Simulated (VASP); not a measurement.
VASP runs on WSi2 (space group I4/mmm) share one base input (LDA (Ceperley-Alder, Perdew-Zunger), plane waves, VASP's LDA PAW potentials (set 64)) and change the settings named in each case.

KPOINTS:
```
Automatic mesh
0
Gamma
6 6 8
0 0 0
```

**INCAR**
```
SYSTEM = WSi2
PREC = Accurate
ENCUT = 300
EDIFF = 1E-6
NELM = 100
ALGO = Normal
LREAL = .FALSE.
LASPH = .TRUE.
ISMEAR = -1
SIGMA = 0.1
LMAXMIX = 6
LWAVE = .FALSE.
LCHARG = .FALSE.
ISIF = 2
```

### POSCAR
```
WSi2
1
   -1.6181610000     1.6181610000     3.9471030000
    1.6181610000    -1.6181610000     3.9471030000
    1.6181610000     1.6181610000    -3.9471030000
Si W
2 1
Direct
  0.6650000000   0.6650000000   0.0000000000
  0.3350000000   0.3350000000   0.0000000000
  0.0000000000   0.0000000000   0.0000000000
```

POTCAR, in this order: Si W_sv (LDA.64 set). Program: vasp_std.

```tsv
change	E(σ→0) (eV/atom)	pressure (GPa)	largest force (eV/Å)	−TS (eV)
base run	-9.0950	-10.11	0.066	-0.0107
GGA = PS, POTCAR Si W_sv (PBE.64 set)	-8.8676	(withheld)	0.001	-0.0104
GGA_COMPAT = .FALSE., LNONCOLLINEAR = .TRUE., LSORBIT = .TRUE., MAGMOM = 0.0 0.0 0.0 0.0 0.0 0.0 0.0 0.0 0.0, program vasp_ncl	-9.3597	(withheld)	0.055	-0.0105
KPOINTS 4×4×5 Γ-centred mesh	-9.1016	-10.06	0.028	-0.0077
```

Question: What belongs in the gaps?

Answer: 
- GGA = PS, POTCAR Si W_sv (PBE.64 set), pressure (GPa): -6.92
- GGA_COMPAT = .FALSE., LNONCOLLINEAR = .TRUE., LSORBIT = .TRUE., MAGMOM = 0.0 0.0 0.0 0.0 0.0 0.0 0.0 0.0 0.0, program vasp_ncl, pressure (GPa): -9.78

Energies of different potentials or functionals have different zeros.  Unless said otherwise, spin-orbit coupling is left out, though it shifts the bands of the heavy elements here. At 300 eV the pressure can carry a Pulay error. The largest force and −TS are not converged with the k-mesh: both move more between the two meshes than with spin-orbit coupling, so their small shifts here carry no physical meaning.

Left out are runs that ran out of time, are held back, or changed the cell or the kind of run, fixed moments of cells without a moment, rows past the twelfth, gaps on odd meshes and pressures of charged cells.

The structure is a typed WSi2 crystal (I4/mmm). The cell was not relaxed at this level, forces remain on its atoms, its lattice was scaled by up to 2.5 %.
